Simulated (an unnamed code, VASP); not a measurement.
## W: VASP beside the unnamed code

Aim: how closely do two programs agree when they are given the same cell, functional and k mesh? The cell is taken from a series of runs on this material, whose earlier steps may have relaxed, scaled, displaced or heated it; both programs get it as it stands.

Calculated with the unnamed code; plane waves, with VASP 6.6.1 beside it; PBEsol.

### 1. The starting structure

The cell holds 5 atoms: 5 W. Cell: a = 3.080 Å, b = 3.080 Å, c = 36.460 Å, α = 90.0°, β = 90.0°, γ = 90.0°. Vacuum lies along c.

### 2. The unnamed code: zone-centre phonons, PBEsol

The unnamed code runs on its PAW soft_1 files.

Second derivatives magnify differences that forces hide, and they need a tight electronic threshold.

File input.yaml:

```yaml
crystal:
  lattice:
    - [3.0799851754, 0.0, 0.0]
    - [0.0, 3.0799851754, 0.0]
    - [0.0, 0.0, 36.4599902]
  atoms:
    - { symbol: W, position: [0.0, 0.0, 0.1799194055] }
    - { symbol: W, position: [0.5, 0.5, 0.2206138429] }
    - { symbol: W, position: [0.0, 0.0, 0.2650850959] }
    - { symbol: W, position: [0.5, 0.5, 0.3095563489] }
    - { symbol: W, position: [0.0, 0.0, 0.3502507863] }
  periodic: [true, true, false]
kpoints:
  mp_grid: { grid: [12, 12, 1] }
hamiltonian:
  xc: pbesol
  pseudopotentials: { kind: paw, paw: { folder: soft_1 }, xc_functional: pbe }
scf:
  occupations: { method: methfessel_paxton, width: 0.2 }
output:
  eigenvalues: true
phonons:
  method: dfpt
```

Run with:

```console
$ dft run input.yaml --threads 8 --pin off --max-ram 16384MiB --backend cpu --events-out ev --progress --plain --runs-dir out
```

Numbers of over 12 decimals in the logs are rounded to 6 here.

The program printed:

```text
Warning: crystal.symmetry: narrowed to the stabiliser of the run's FFT grids — unitary ops 16 → 8. A phonons.method: dfpt run fills in the rows of the dynamical matrix that it does not solve by its symmetry operations, which is exact only for operations that map its FFT grids onto themselves: filled in by any other, the frequencies could depend on the order in which like atoms are typed, or, by more than the grids' own error, on where the crystal sits among the grids' points. Excluded: 8 operations. The run can therefore solve more perturbations, solve them on more k-points, or both, and cost more. [rest of the remark cut]
Engine: dft, aarch64-unknown-linux-gnu
Pseudopotentials: kind: paw
Pseudopotential: W, paw, valence charge 14, recommended cutoff 420 eV (normal), soft_1/W.paw
Functional definition: PBEsol
  exchange = pbesol_x
  correlation = pbesol_c
Crystal: 5 atoms, lattice volume = 345.871 Å³
Basis set: ecut = 420 eV, 6801 PW (Γ), exchange–correlation on 48×48×500 points (8 copies of the dense FFT grid, shifted against one another)
Bands: 42, of which v1, the nominal top of the filled ones, is band 35 counted from 1 (34 counted from 0)
Symmetry: 16 space group operations
k-points: 49 of 144 (irreducible under 2 space group operations, time reversal used)
Non-local potential: W, projectors of the file, l = 0: 3, l = 1: 2, l = 2: 2, l = 3: 1
PAW form: soft (Blöchl's): semilocal exchange-correlation on the pseudo side does not see the compensation charge
PAW frozen core: W, regenerated for the run's functional, and the local potential with it (the file was generated under x = pbe(κ = 0.804, μ = 0.219515), c = pbe(β = 0.066725))
PAW one-centre angular grid: W, 590 points (default); XC on 64 Gauss nodes
Initial density: superposition of atomic densities (neutral atoms: chi_scale 0, normalization atom)
Initial wavefunctions: pseudopotential atomic-orbital guess
Functional: x = pbesol(κ = 0.804, μ = 0.123457), c = pbesol(β = 0.046)
SCF iter   1: F=—  HF=-51286.481975 eV  |F-HF|=—  |Δ(HF+E_count)|=         —  Δρ=3.80e-2  dr2=3.50e1  ethr=3.10e-3  ⟨swp⟩=12.1  Hψ=14010  notcnv=0
preconditioner: auto → LDOS  [metal: Δε(μ)=0.022 eV  Ē_g=5.205 eV  σ=0.200 eV  W_gap=0.09  n_scr=44 (ndim 8)  ℏωp=10.9 eV  f_vac=0.709  D(μ)=6.72/eV (n_scr^D=20)  β→1.0]
SCF iter   2: F=—  HF=-51283.303897 eV  |F-HF|=—  |Δ(HF+E_count)|=    3.18e0  S|Δr|=    0.00e0  Δρ=2.25e-2  dr2=4.43e0  ethr=3.10e-3  ⟨swp⟩=5.4  Hψ=6392  notcnv=0  defer=34
SCF iter   3: F=—  HF=-51282.626036 eV  |F-HF|=—  |Δ(HF+E_count)|=   6.78e-1  S|Δr|=    0.00e0  Δρ=6.15e-3  dr2=5.08e-1  ethr=3.10e-3  ⟨swp⟩=4.4  Hψ=5263  notcnv=0  defer=41
SCF iter   4: F=—  HF=-51282.528789 eV  |F-HF|=—  |Δ(HF+E_count)|=   9.72e-2  S|Δr|=    0.00e0  Δρ=1.70e-3  dr2=2.31e-2  ethr=7.26e-4  ⟨swp⟩=3.3  Hψ=4036  notcnv=0  defer=39
SCF iter   5: F=—  HF=-51282.528863 eV  |F-HF|=—  |Δ(HF+E_count)|=   7.41e-5  S|Δr|=    0.00e0  Δρ=6.10e-4  dr2=3.57e-3  ethr=3.31e-5  ⟨swp⟩=3.9  Hψ=4636  notcnv=0  defer=39
SCF iter   6: F=—  HF=-51282.528951 eV  |F-HF|=—  |Δ(HF+E_count)|=   8.82e-5  S|Δr|=    0.00e0  Δρ=1.89e-4  dr2=3.76e-4  ethr=5.10e-6  ⟨swp⟩=3.7  Hψ=4182  notcnv=0  defer=39
SCF iter   7: F=—  HF=-51282.528992 eV  |F-HF|=—  |Δ(HF+E_count)|=   4.10e-5  S|Δr|=    0.00e0  Δρ=7.79e-5  dr2=3.50e-5  ethr=5.37e-7  ⟨swp⟩=3.8  Hψ=4104  notcnv=0  defer=39
SCF iter   8: F=—  HF=-51282.529024 eV  |F-HF|=—  |Δ(HF+E_count)|=   3.22e-5  S|Δr|=    0.00e0  Δρ=2.46e-5  dr2=3.45e-6  ethr=4.99e-8  ⟨swp⟩=3.7  Hψ=4313  notcnv=0  defer=39
SCF iter   9: F=—  HF=-51282.529342 eV  |F-HF|=—  |Δ(HF+E_count)|=   3.18e-4  S|Δr|=    0.00e0  Δρ=6.35e-6  dr2=2.71e-7  ethr=4.93e-9  ⟨swp⟩=3.5  Hψ=4128  notcnv=0  defer=37
SCF iter  10: F=—  HF=-51282.529342 eV  |F-HF|=—  |Δ(HF+E_count)|=   3.77e-7  S|Δr|=    0.00e0  Δρ=2.21e-6  dr2=2.31e-8  ethr=3.87e-10  ⟨swp⟩=4.1  Hψ=4930  notcnv=0  defer=37
SCF iter  11: F=—  HF=-51282.529342 eV  |F-HF|=—  |Δ(HF+E_count)|=   8.54e-8  S|Δr|=    0.00e0  Δρ=8.22e-7  dr2=3.23e-9  ethr=3.30e-11  ⟨swp⟩=3.8  Hψ=4838  notcnv=0  defer=37
SCF iter  12: F=—  HF=-51282.529342 eV  |F-HF|=—  |Δ(HF+E_count)|=   1.57e-8  S|Δr|=    0.00e0  Δρ=2.56e-7  dr2=2.83e-10  ethr=4.61e-12  ⟨swp⟩=3.9  Hψ=5117  notcnv=0  defer=37
SCF iter  13: F=—  HF=-51282.529342 eV  |F-HF|=—  |Δ(HF+E_count)|=   4.07e-9  S|Δr|=    0.00e0  Δρ=1.06e-7  dr2=8.05e-11  ethr=1.00e-12  ⟨swp⟩=3.8  Hψ=4299  notcnv=0  defer=37
SCF iter  14: F=-51282.529342 eV  HF=-51282.529342 eV  |F-HF|=4.95e-10  |Δ(HF+E_count)|=   2.08e-9  S|Δr|=    0.00e0  Δρ=3.00e-8  dr2=2.71e-12  ethr=1.00e-12  ⟨swp⟩=19.3  Hψ=18865  notcnv=0
SCF 1 converged in 14 iterations: F = -51282.529342 eV  dr2 = 2.71e-12
  greatest PAW one-centre occupation: 0.999 electrons in one spin orbital (limit 2), on the W atom at site 3 (counted from 0), in its partial waves of l = 0
DFPT response loops at Γ: preconditioner auto → none (partly filled bands, converged f_vac=0.711); β = 0.50; Broyden in place of MSR1
SCF converged after 14 iterations
Stability not checked: this state was not tested for a lower state beside it, because cold or Methfessel-Paxton smearing, or corrected tetrahedra, fill the levels in a way that the test cannot read (fill_not_monotonic; see scf.lower_state_search)
Free energy (F): -51282.529342 eV
Harris-Foulkes:  -51282.529342 eV  (|F-HF|=4.95e-10)
Internal energy: -51282.525237 eV  (E = F + TS)
E sigma→0 (E₀):  -51282.528316 eV
Entropy (-TS):   -0.004105 eV (-0.821 meV/atom)
Fermi energy:    -4.334573 eV
--- Per-component energies (eV) ---
  E_band       = -2274.911910
  E_kinetic    = 2113.324668
  E_local      = -307123.243817  (includes V_loc(G=0)·N_el)
  E_nonlocal   = -110.907610
  E_hartree    = 152411.342714
  E_xc         = -1327.128479
  E_vxc        = -1152.332081  (∫ρ·V_xc dr)
  E_paw        = -42257.539013  (= ΣΔE_a)
  E_vpaw       = -824.439341  (= ΣTr[D̂ρ^β])
  E_aug_tail   = 0.000753  (compensation charges beyond the density's cutoff)
  E_ewald      = 145010.516257
  E_core_change = 1.109289  (= ΣΔE_core)
  E_smearing   = -0.004105  (= −TS)
  E_closure    = -0.000000  (closes the sum)
  Σ components = -51282.529342   (vs F -51282.529342, Δ=0.00e0)
--- Band table (eV; the first three rows and the last of 49) ---
  k-point 0: bands = [... 31 lower, -5.0077, -4.9826, -4.7492, -4.6236, -4.5694, -4.1275, -4.1275, -4.1241, ... 3 higher]
  k-point 1: bands = [... 31 lower, -5.0121, -4.9475, -4.7605, -4.6742, -4.5333, -4.4049, -3.6531, -3.5258, ... 3 higher]
  k-point 2: bands = [... 31 lower, -5.2177, -5.1275, -5.0401, -4.9659, -4.1043, -3.9728, -3.3407, -3.2239, ... 3 higher]
  k-point 48: bands = [... 31 lower, -5.1457, -5.1457, -2.3202, -2.3202, -2.2351, -2.0882, -1.6445, -1.6445, ... 3 higher]
--- Phonons (Γ-DFPT): 10 representative perturbations + reference, on 49 of 144 k-points (Σ response iterations 57) ---
  ASR residual: 1.118e-4 → 0.000e0 eV/Å²; symmetrization residual: 1.137e-4 eV/Å²
  The last average, over the group as it would stand without the narrowing to the FFT grids, took up to 3.591e-5 eV/Å² of the zone centre's force constants
  ASR residual per site (eV/Å²): 4.32e-5 4.73e-5 1.12e-4 1.64e-5 1.89e-5
  Γ frequencies (cm⁻¹): 0.00 0.00 0.00 60.23 60.23 86.58 86.58 103.63 150.30 150.30 157.93 172.07 172.07 180.07 200.78
  non-analytic LO–TO correction: not included (Born effective charges unavailable; polar crystals: no LO–TO splitting at Γ)
```

Run time: 3 min. Hardware: 8 threads of Arm Neoverse V1, shared host; peak memory 2.6 GiB.

The column dr2 measures how far the density is from self-consistency, as an energy; F and HF (Harris–Foulkes) agree once it is small.

### 3. VASP: zone-centre phonons, PBEsol

The same cell, functional, mesh and smearing now go to VASP, with its own data sets.

Lines of VASP's logs that name or quote its potential files are left out.

File INCAR:

```
SYSTEM = W
PREC = Accurate
ENCUT = 600
EDIFF = 1E-08
NELM = 120
ISMEAR = 1
SIGMA = 0.2
LREAL = .FALSE.
ALGO = Normal
GGA = PS
NBANDS = 21
LASPH = .TRUE.
LORBIT = 11
LWAVE = .FALSE.
LCHARG = .FALSE.
ISIF = 2
IBRION = 8
GGA_COMPAT = .FALSE.
NELMDL = -8
KPAR = 2
```

File POSCAR:

```
W
1.0
    3.0799851754      0.0000000000      0.0000000000
    0.0000000000      3.0799851754      0.0000000000
    0.0000000000      0.0000000000     36.4599902000
W
5
Direct
    0.0000000000      0.0000000000      0.1799194055
    0.5000000000      0.5000000000      0.2206138429
    0.0000000000      0.0000000000      0.2650850959
    0.5000000000      0.5000000000      0.3095563489
    0.0000000000      0.0000000000      0.3502507863
```

File KPOINTS:

```
Automatic mesh
0
Gamma
12 12 1
0 0 0
```

Potentials, in the order of the species: W (PBE family, release 64).

Run with:

```console
$ mpirun -np 2 vasp_std
```

The program printed:

```text
[banner, memory and clock lines left out]
running    2 mpi-ranks, on    1 nodes
 distrk:  each k-point on    1 cores,    2 groups
 distr:  one band on    1 cores,    1 groups

 POSCAR found type information on POSCAR W
 POSCAR found :  1 types and       5 ions
|                                                                             |
|               ----> ADVICE to this user running VASP <----                  |
|                                                                             |
|     You enforced a specific xc type in the INCAR file but a different       |
|     [... a line on the potential file left out ...]
|     I HOPE YOU KNOW WHAT YOU ARE DOING!                                     |
|                                                                             |

 LDA part: xc-table for (Slater+PW92), standard interpolation
 POSCAR, INCAR and KPOINTS ok, starting setup
 FFT: planning ... GRIDC
 FFT: planning ... GRID_SOFT
 FFT: planning ... GRID
 WAVECAR not read
 entering main loop
       N       E                     dE             d eps       ncg     rms          rms(c)
DAV:   1     0.189137873055E+03    0.18914E+03   -0.10646E+04  1176   0.117E+03
DAV:   2    -0.416609644077E+02   -0.23080E+03   -0.21877E+03  1810   0.220E+02
DAV:   3    -0.676565870700E+02   -0.25996E+02   -0.24919E+02  1386   0.809E+01
DAV:   4    -0.691558313393E+02   -0.14992E+01   -0.14290E+01  1923   0.183E+01
DAV:   5    -0.692054713362E+02   -0.49640E-01   -0.49019E-01  1910   0.314E+00
DAV:   6    -0.692069502371E+02   -0.14789E-02   -0.14739E-02  2011   0.456E-01
DAV:   7    -0.692070015126E+02   -0.51276E-04   -0.51208E-04  1907   0.740E-02
DAV:   8    -0.692070048838E+02   -0.33712E-05   -0.33691E-05  2024   0.131E-02    0.454E+01
DAV:   9    -0.673322105600E+02    0.18748E+01   -0.34405E+01  1884   0.243E+01    0.246E+01
DAV:  10    -0.883791434894E+02   -0.21047E+02   -0.21194E+02  2029   0.694E+01    0.220E+01
DAV:  11    -0.633535867702E+02    0.25026E+02   -0.12869E+02  2016   0.496E+01    0.365E+00
DAV:  12    -0.641292990209E+02   -0.77571E+00   -0.90270E+00  1769   0.151E+01    0.417E+00
DAV:  13    -0.640642977909E+02    0.65001E-01   -0.84336E-01  1829   0.432E+00    0.290E+00
DAV:  14    -0.640685555978E+02   -0.42578E-02   -0.50281E-02  1723   0.124E+00    0.267E+00
[...]
DAV:  27    -0.640389156364E+02   -0.37335E-05   -0.26642E-06  1911   0.801E-03    0.532E-03
DAV:  28    -0.640389170318E+02   -0.13954E-05   -0.55509E-07  1960   0.377E-03    0.272E-03
DAV:  29    -0.640389199302E+02   -0.28984E-05   -0.44318E-07  1857   0.322E-03    0.303E-03
DAV:  30    -0.640389204491E+02   -0.51892E-06   -0.63457E-08  1446   0.142E-03    0.164E-03
DAV:  31    -0.640389206401E+02   -0.19101E-06   -0.67687E-08  1799   0.126E-03    0.197E-04
DAV:  32    -0.640389207379E+02   -0.97798E-07   -0.22612E-09   929   0.372E-04    0.171E-04
DAV:  33    -0.640389207954E+02   -0.57503E-07   -0.72770E-10   873   0.255E-04    0.871E-05
DAV:  34    -0.640389207955E+02   -0.92768E-10    0.41595E-11   873   0.177E-04
   1 F= -.64038921E+02 E0= -.64037514E+02  d E =-.422110E-02
 Linear response reoptimize wavefunctions to high precision
DAV:   1    -0.640389208391E+02   -0.43627E-07    0.39717E-12   983   0.935E-05
DAV:   2    -0.640389208391E+02    0.00000E+00    0.46593E-10   878   0.617E-05
 Linear response DOF=           6
 Linear response progress:
  Degree of freedom:   1/  6
       N       E                     dE             d eps       ncg     rms          rms(c)
RMM:   1    -0.117122655270E+00   -0.11712E+00   -0.88361E-02  3315   0.160E+00
RMM:   2    -0.117399831398E+00   -0.27718E-03   -0.27492E-03  3220   0.280E-01    0.151E-01
RMM:   3    -0.116922780696E+00    0.47705E-03   -0.10020E-03  3598   0.111E-01    0.894E-02
[...]
RMM:  12    -0.116739458915E+00    0.20525E-06   -0.10914E-07  4050   0.253E-04    0.542E-05
RMM:  13    -0.116739399024E+00    0.59891E-07   -0.25491E-07  4266   0.177E-04    0.115E-05
RMM:  14    -0.116739390460E+00    0.85647E-08   -0.49296E-08  4565   0.140E-04    0.894E-06
 first order change of Fermi-energy  -0.40693E-02
 force on displaced ion       1 direction 1 :  -3.509   0.000  -0.010
 Linear response progress:
  Degree of freedom:   2/  6
       N       E                     dE             d eps       ncg     rms          rms(c)
RMM:   1    -0.155042151843E+00   -0.15504E+00   -0.99402E-02  1981   0.165E+00
RMM:   2    -0.152014656451E+00    0.30275E-02   -0.31775E-03  1863   0.352E-01    0.334E-01
RMM:   3    -0.152768501860E+00   -0.75385E-03   -0.33739E-03  2099   0.253E-01    0.293E-01
RMM:   4    -0.159570245647E+00   -0.68017E-02   -0.85765E-03  2366   0.283E-01    0.513E-01
RMM:   5    -0.151487211088E+00    0.80830E-02   -0.60888E-03  2278   0.282E-01    0.148E-01
RMM:   6    -0.151576102684E+00   -0.88892E-04   -0.13436E-03  2111   0.139E-01    0.617E-02
RMM:   7    -0.151477133417E+00    0.98969E-04   -0.47155E-04  2080   0.861E-02    0.272E-02
RMM:   8    -0.151403860398E+00    0.73273E-04   -0.39846E-05  1996   0.304E-02    0.786E-03
RMM:   9    -0.151399815282E+00    0.40451E-05   -0.15032E-05  2358   0.930E-03    0.379E-03
RMM:  10    -0.151398975286E+00    0.84000E-06   -0.12297E-06  2196   0.453E-03    0.323E-03
RMM:  11    -0.151396950925E+00    0.20244E-05    0.13106E-06  2256   0.185E-03    0.706E-04
[...]
RMM:  10    -0.114915991915E+00    0.34393E-07   -0.10858E-06  4021   0.751E-04    0.337E-04
RMM:  11    -0.114915826337E+00    0.16558E-06    0.59059E-07  4084   0.443E-04    0.138E-04
RMM:  12    -0.114915590348E+00    0.23599E-06    0.15582E-07  4353   0.257E-04    0.497E-05
RMM:  13    -0.114915560023E+00    0.30325E-07    0.84179E-08  4477   0.177E-04    0.136E-05
RMM:  14    -0.114915533127E+00    0.26896E-07   -0.18913E-08  4516   0.148E-04    0.962E-06
RMM:  15    -0.114915538596E+00   -0.54688E-08   -0.56698E-09  4628   0.138E-04    0.334E-06
 first order change of Fermi-energy   0.39080E-02
 force on displaced ion       2 direction 1 :  -9.319   0.000  -0.010
 Linear response progress:
  Degree of freedom:   4/  6
       N       E                     dE             d eps       ncg     rms          rms(c)
RMM:   1    -0.155299535979E+00   -0.15530E+00   -0.71026E-02  2311   0.179E+00
RMM:   2    -0.154932939836E+00    0.36660E-03   -0.49709E-03  1930   0.409E-01    0.366E-01
RMM:   3    -0.215225761433E+00   -0.60293E-01   -0.69482E-02  2720   0.809E-01    0.131E+00
RMM:   4    -0.155369456687E+00    0.59856E-01   -0.48311E-02  2546   0.637E-01    0.352E-01
RMM:   5    -0.152870830864E+00    0.24986E-02   -0.56682E-03  2072   0.267E-01    0.184E-01
RMM:   6    -0.153297527679E+00   -0.42670E-03   -0.91281E-04  1893   0.155E-01    0.760E-02
RMM:   7    -0.153158183416E+00    0.13934E-03   -0.22176E-04  2043   0.733E-02    0.218E-02
RMM:   8    -0.153146342756E+00    0.11841E-04   -0.83258E-05  2373   0.315E-02    0.118E-02
RMM:   9    -0.153142462058E+00    0.38807E-05    0.21257E-05  2179   0.135E-02    0.338E-03
RMM:  10    -0.153141050837E+00    0.14112E-05    0.37887E-06  2324   0.804E-03    0.300E-03
RMM:  11    -0.153139049222E+00    0.20016E-05    0.30522E-06  2125   0.456E-03    0.113E-03
RMM:  12    -0.153137659386E+00    0.13898E-05   -0.22282E-06  2262   0.172E-03    0.456E-04
RMM:  13    -0.153137652343E+00    0.70432E-08    0.24749E-07  2321   0.708E-04    0.236E-04
RMM:  14    -0.153137128728E+00    0.52361E-06   -0.39256E-07  2179   0.591E-04    0.228E-04
RMM:  15    -0.153137427832E+00   -0.29910E-06   -0.12666E-07  2249   0.545E-04    0.147E-04
RMM:  16    -0.153137364615E+00    0.63217E-07    0.30122E-07  2333   0.304E-04    0.103E-04
RMM:  17    -0.153137449043E+00   -0.84428E-07    0.66429E-08  2369   0.314E-04    0.449E-05
RMM:  18    -0.153137426231E+00    0.22812E-07    0.17841E-07  2405   0.179E-04    0.268E-05
RMM:  19    -0.153137408702E+00    0.17529E-07    0.33476E-08  2445   0.195E-04    0.249E-05
RMM:  20    -0.153137417659E+00   -0.89566E-08    0.87439E-08  2444   0.146E-04    0.132E-05
 first order change of Fermi-energy  -0.22500E+00
 force on displaced ion       2 direction 3 :   0.000   0.000 -16.079
 Linear response progress:
  Degree of freedom:   5/  6
       N       E                     dE             d eps       ncg     rms          rms(c)
RMM:   1    -0.114008219974E+00   -0.11401E+00   -0.82345E-02  3912   0.160E+00
RMM:   2    -0.113195086764E+00    0.81313E-03   -0.30788E-03  3291   0.323E-01    0.160E-01
RMM:   3    -0.112743931109E+00    0.45116E-03   -0.71727E-04  3425   0.110E-01    0.937E-02
RMM:   4    -0.112675678341E+00    0.68253E-04   -0.39490E-04  3163   0.103E-01    0.164E-02
RMM:   5    -0.112725666341E+00   -0.49988E-04   -0.77257E-05  3913   0.236E-02    0.957E-03
RMM:   6    -0.112724999963E+00    0.66638E-06   -0.85419E-06  3721   0.135E-02    0.316E-03
RMM:   7    -0.112724823994E+00    0.17597E-06   -0.13622E-06  3709   0.375E-03    0.957E-04
RMM:   8    -0.112721527460E+00    0.32965E-05    0.40640E-07  4027   0.140E-03    0.464E-04
RMM:   9    -0.112720654791E+00    0.87267E-06    0.11344E-06  4165   0.495E-04    0.175E-04
RMM:  10    -0.112720557441E+00    0.97350E-07    0.71543E-08  4230   0.272E-04    0.873E-05
RMM:  11    -0.112720565539E+00   -0.80980E-08    0.41433E-07  4209   0.215E-04    0.265E-05
RMM:  12    -0.112720606049E+00   -0.40510E-07    0.42587E-07  4205   0.143E-04    0.474E-06
RMM:  13    -0.112720605001E+00    0.10480E-08    0.36268E-07  4654   0.120E-04    0.216E-06
RMM:  14    -0.112720607273E+00   -0.22719E-08    0.35322E-07  4550   0.114E-04    0.153E-06
RMM:  15    -0.112720607275E+00   -0.14357E-11    0.36427E-07  4570   0.113E-04    0.474E-07
RMM:  16    -0.112720607487E+00   -0.21265E-09    0.36691E-07  3962   0.112E-04    0.147E-07
RMM:  17    -0.112720607143E+00    0.34437E-09    0.34935E-07  3559   0.112E-04    0.107E-07
RMM:  18    -0.112720607533E+00   -0.38970E-09    0.37027E-07  3510   0.112E-04    0.482E-08
 first order change of Fermi-energy  -0.14765E-02
 force on displaced ion       3 direction 1 : -12.734   0.000   0.000
 Linear response progress:
  Degree of freedom:   6/  6
       N       E                     dE             d eps       ncg     rms          rms(c)
RMM:   1    -0.152748448203E+00   -0.15275E+00   -0.49226E-02  2459   0.172E+00
RMM:   2    -0.151167777746E+00    0.15807E-02   -0.53515E-03  1892   0.438E-01    0.278E-01
RMM:   3    -0.150642105982E+00    0.52567E-03   -0.45051E-03  2010   0.294E-01    0.268E-01
RMM:   4    -0.151103320514E+00   -0.46121E-03   -0.10787E-03  2022   0.144E-01    0.212E-01
RMM:   5    -0.155865212416E+00   -0.47619E-02   -0.50846E-03  2461   0.215E-01    0.388E-01
RMM:   6    -0.150581433890E+00    0.52838E-02   -0.29254E-03  2318   0.166E-01    0.244E-02
RMM:   7    -0.150575824446E+00    0.56094E-05   -0.11720E-04  2165   0.434E-02    0.112E-02
RMM:   8    -0.150572074253E+00    0.37502E-05   -0.20674E-05  2124   0.153E-02    0.526E-03
RMM:   9    -0.150569408874E+00    0.26654E-05   -0.18927E-05  2136   0.740E-03    0.133E-03
RMM:  10    -0.150568143916E+00    0.12650E-05    0.13719E-05  2495   0.283E-03    0.103E-03
RMM:  11    -0.150568486740E+00   -0.34282E-06   -0.73683E-07  2195   0.157E-03    0.481E-04
RMM:  12    -0.150568483561E+00    0.31785E-08    0.75766E-07  2455   0.720E-04    0.291E-04
RMM:  13    -0.150568304758E+00    0.17880E-06   -0.36773E-07  2113   0.474E-04    0.921E-05
RMM:  14    -0.150568222444E+00    0.82314E-07   -0.28701E-08  2312   0.251E-04    0.599E-05
RMM:  15    -0.150568190144E+00    0.32300E-07    0.39992E-07  2242   0.204E-04    0.436E-05
RMM:  16    -0.150568203847E+00   -0.13703E-07    0.29708E-07  2404   0.164E-04    0.176E-05
RMM:  17    -0.150568202733E+00    0.11137E-08   -0.68848E-08  2375   0.147E-04    0.965E-06
 first order change of Fermi-energy  -0.49888E-04
 force on displaced ion       3 direction 3 :   0.000   0.000 -16.796
 Linear response finished
```

(Continued in part 2 of 2.)

[Lines on the potential files, build, host, timing and source positions are cut from VASP's logs without a mark.]

[Logs are printed without paths, hosts, clocks, repeated set-up lines and the standing remarks that a program may print on its own settings, such as how far it seeks lower states.]

[Hosts, paths, dates, database ids (printed as entryN), source tags and the programs' standing remarks are cut or masked in the printed files.]

[VASP runs that did not converge can be left out without a line of their own.]
